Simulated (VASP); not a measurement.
Level of theory: PBE GGA with D3 dispersion (Becke-Johnson damping), VASP's PBE PAW potentials (set 64) (plane waves; VASP).

The input files of a VASP run:

**POSCAR**
```
ZrSe2 monolayer
1.0
  3.7554109407   0.0000000000   0.0000000000
 -1.8777054704   3.2522815343   0.0000000000
  0.0000000000   0.0000000000  18.6610477860
Se Zr
2 1
Cartesian
  1.8777073480   1.0840927607   7.7374726172
 -0.0000018777   2.1681887736  10.9235751688
  0.0000000000   0.0000000000   9.3305238930
```

KPOINTS:
```
Automatic mesh
0
Gamma
12 12 1
0 0 0
```

INCAR:
```
ALGO = Normal
EDIFF = 1E-6
ENCUT = 400
GGA = PE
ISMEAR = 0
IVDW = 12
LASPH = T
LCHARG = F
LMAXMIX = 4
LORBIT = 11
LREAL = F
LVHAR = T
LWAVE = F
NELM = 100
NELMIN = 4
PREC = Normal
SIGMA = 0.05
SYSTEM = ZrSe2 monolayer
```

POTCAR, in this order: Se Zr_sv (PBE.64 set). Program: vasp_std. Read from the step before: WAVECAR.

Problem. Predict the energy per atom (σ→0), dispersion energy, band gap (on the k-mesh).

Solution. 
```
Quantity                           Value
------------------------  --------------
energy per atom (σ→0)     -6801 meV/atom
dispersion energy              -0.820 eV
band gap (on the k-mesh)         0.38 eV
```

File OSZICAR:
```
       N       E                     dE             d eps       ncg     rms          rms(c)
DAV:   1    -0.195840503942E+02   -0.19584E+02   -0.23633E-03   624   0.838E-01    0.157E-03
DAV:   2    -0.195840502567E+02    0.13756E-06   -0.23822E-07   528   0.503E-03    0.102E-03
DAV:   3    -0.195840505831E+02   -0.32644E-06   -0.51909E-08   368   0.261E-03    0.226E-04
DAV:   4    -0.195840506358E+02   -0.52733E-07   -0.13988E-08   320   0.104E-03
   1 F= -.20404169E+02 E0= -.20404169E+02  d E =-.424834E-09
```

The cell is a sheet with vacuum, built from ZrSe2 (1T layered).
